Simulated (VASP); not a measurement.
A 63-atom supercell of NaCl (rock salt) holds Cl vacancy in charge state -1. It is relaxed twice, with the total moment held at 0 and at 2 μB. The numbers are results of PBE GGA, VASP's PBE PAW potentials (set 64) (plane waves; VASP), not measurements. Numerical set-up: PREC = Normal, LREAL = Auto, ISYM = 0, NELECT = 442.0, EDIFF = 1E-5, 400 eV cut-off, 1×1×1 Γ-centred mesh, Gaussian smearing of 0.050 eV, potentials Na_pv Cl.

The cell is charged, with a uniform compensating background. The supercell is sampled at Γ alone, which is coarse: total energies, pressure and levels can be off, energies of defects by several tenths of an eV.

**Question.** Which spin state lies lower, and by how much?

**Answer.** The state with 0 μB lies lower, by 0.87 eV.

The cell is a supercell with a defect, built from NaCl (rock salt).
